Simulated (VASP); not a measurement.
Level of theory: PBEsol GGA, VASP's PBE PAW potentials (set 64) (plane waves; VASP).

VASP input:

POSCAR:
```
HfO2
1
    0.0000000000     2.5100842287     2.5100842287
    2.5100842287     0.0000000000     2.5100842287
    2.5100842287     2.5100842287     0.0000000000
Hf O
1 2
Direct
  0.0000000000   0.0000000000   0.0000000000
  0.2500000000   0.2500000000   0.2500000000
  0.7500000000   0.7500000000   0.7500000000
```

File KPOINTS:
```
K-points
0
gamma
  10 10 10
```

### INCAR
```
SYSTEM = HfO2
PREC = Accurate
ENCUT = 520
EDIFF = 1E-7
NELM = 100
ALGO = Normal
LREAL = .FALSE.
LASPH = .TRUE.
ISMEAR = 0
SIGMA = 0.01
GGA = PS
LMAXMIX = 6
LWAVE = .FALSE.
LCHARG = .FALSE.
LOPTICS = .TRUE.
NBANDS = 45
NEDOS = 1001
CSHIFT = 0.1
```

POTCAR, in this order: Hf_pv O (PBE.64 set). Program: vasp_std.

The resulting files:

File OUTCAR:
```
 ion  position               nearest neighbor table
   1  0.000  0.000  0.000-   3 2.17   2 2.17   3 2.17   2 2.17   3 2.17   3 2.17   2 2.17   2 2.17
  LATTYP: Found a face centered cubic cell.
 ALAT       =     5.0201684574
 Subroutine PRICEL returns:
 Original cell was already a primitive cell.
 Subroutine GETGRP returns: Found 48 space group operations
The static configuration has the point symmetry O_h .
The dynamic configuration has the point symmetry O_h .
 Subroutine INISYM returns: Found 48 space group operations
 Subroutine IBZKPT returns following result:
 Found     47 irreducible k-points:

 Following reciprocal coordinates:
            Coordinates               Weight
  0.000000  0.000000  0.000000      1.000000
  0.100000  0.000000  0.000000      8.000000
  0.200000  0.000000  0.000000      8.000000
  0.300000  0.000000  0.000000      8.000000
  0.400000  0.000000  0.000000      8.000000
  0.500000  0.000000  0.000000      4.000000
  0.100000  0.100000  0.000000      6.000000
  0.200000  0.100000  0.000000     24.000000
  0.300000  0.100000  0.000000     24.000000
  0.400000  0.100000  0.000000     24.000000
  0.500000  0.100000  0.000000     24.000000
 -0.400000  0.100000  0.000000     24.000000
 -0.300000  0.100000  0.000000     24.000000
 -0.200000  0.100000  0.000000     24.000000
 -0.100000  0.100000  0.000000     12.000000
  0.200000  0.200000  0.000000      6.000000
  0.300000  0.200000  0.000000     24.000000
  0.400000  0.200000  0.000000     24.000000
  0.500000  0.200000  0.000000     24.000000
 -0.400000  0.200000  0.000000     24.000000
 -0.300000  0.200000  0.000000     24.000000
 -0.200000  0.200000  0.000000     12.000000
  0.300000  0.300000  0.000000      6.000000
  0.400000  0.300000  0.000000     24.000000
  0.500000  0.300000  0.000000     24.000000
...
```

File OSZICAR:
```
       N       E                     dE             d eps       ncg     rms          rms(c)
DAV:   1     0.116766035196E+03    0.11677E+03   -0.96113E+03  4230   0.484E+02
DAV:   2    -0.321023088957E+02   -0.14887E+03   -0.14047E+03  4958   0.179E+02
DAV:   3    -0.368395317623E+02   -0.47372E+01   -0.47031E+01  5029   0.266E+01
DAV:   4    -0.368486031647E+02   -0.90714E-02   -0.90707E-02  4806   0.117E+00
DAV:   5    -0.368486159089E+02   -0.12744E-04   -0.12744E-04  4898   0.435E-02    0.527E+01
DAV:   6    -0.318177019422E+02    0.50309E+01   -0.76838E+00  4658   0.122E+01    0.469E+01
DAV:   7    -0.316922867216E+02    0.12542E+00   -0.28181E-01  4764   0.208E+00    0.291E+01
DAV:   8    -0.316435501995E+02    0.48737E-01   -0.11984E-01  4712   0.165E+00    0.318E+00
DAV:   9    -0.316369513233E+02    0.65989E-02   -0.10190E-02  4594   0.549E-01    0.209E+00
DAV:  10    -0.316369577803E+02   -0.64569E-05   -0.10703E-03  4824   0.136E-01    0.251E-01
DAV:  11    -0.316369476814E+02    0.10099E-04   -0.35202E-05  4914   0.238E-02    0.816E-02
DAV:  12    -0.316369566645E+02   -0.89832E-05   -0.58382E-06  4666   0.951E-03    0.155E-02
DAV:  13    -0.316369567957E+02   -0.13122E-06   -0.27828E-07  5052   0.254E-03    0.609E-03
DAV:  14    -0.316369568562E+02   -0.60491E-07   -0.80485E-08  4168   0.112E-03
   1 F= -.31636957E+02 E0= -.31636957E+02  d E =-.142075E-21
 imaginary and real dielectric function
```

**OUTCAR**
```
------------------------ aborting loop because EDIFF is reached ----------------------------------------
  FORCE on cell =-STRESS in cart. coord.  units (eV):
  Direction    XX          YY          ZZ          XY          YZ          ZX
  --------------------------------------------------------------------------------------
  Total        0.0005658      0.0005658      0.0005658     -0.0000000     -0.0000000      0.0000000
  in kB        0.0286618      0.0286618      0.0286618     -0.0000000     -0.0000000      0.0000000
  external PRESSURE =       0.0286618 kB  Pullay stress =       0.0000000 kB
  volume of cell :       31.63
      direct lattice vectors                 reciprocal lattice vectors
     0.000000000  2.510084229  2.510084229    -0.199196503  0.199196503  0.199196503
     2.510084229  0.000000000  2.510084229     0.199196503 -0.199196503  0.199196503
     2.510084229  2.510084229  0.000000000     0.199196503  0.199196503 -0.199196503
 POSITION                                       TOTAL-FORCE (eV/Angst)
 -----------------------------------------------------------------------------------
      0.00000      0.00000      0.00000         0.000000      0.000000      0.000000
      1.25504      1.25504      1.25504         0.000000      0.000000      0.000000
      3.76513      3.76513      3.76513        -0.000000     -0.000000     -0.000000
 -----------------------------------------------------------------------------------
    total drift:                                0.000000      0.000000      0.000000
  FREE ENERGIE OF THE ION-ELECTRON SYSTEM (eV)
  ---------------------------------------------------
  free  energy   TOTEN  =       -31.6369568562 eV

  energy  without entropy=      -31.6369568562  energy(sigma->0) =      -31.63695686

 plasma frequency squared (from intraband transitions) (eV^2)
  --------------------------------------------------------------------------------------
       0.000      -0.000      -0.000
      -0.000       0.000       0.000
      -0.000       0.000       0.000

 plasma frequency squared (from interband transitions, int dw w eps(2)(w)) (eV^2)
  --------------------------------------------------------------------------------------
     933.734       0.000       0.000       0.000      -0.000      -0.000
       0.000      -0.000     933.734       0.000       0.000       0.000
      -0.000       0.000       0.000      -0.000     933.734       0.000
```
(Selected blocks of OUTCAR.)

The structure comes from a measured HfO2 entry (Fm-3m) of the Crystallography Open Database, whose conditions weren't checked. It was relaxed first, which changed the volume by -5 %.
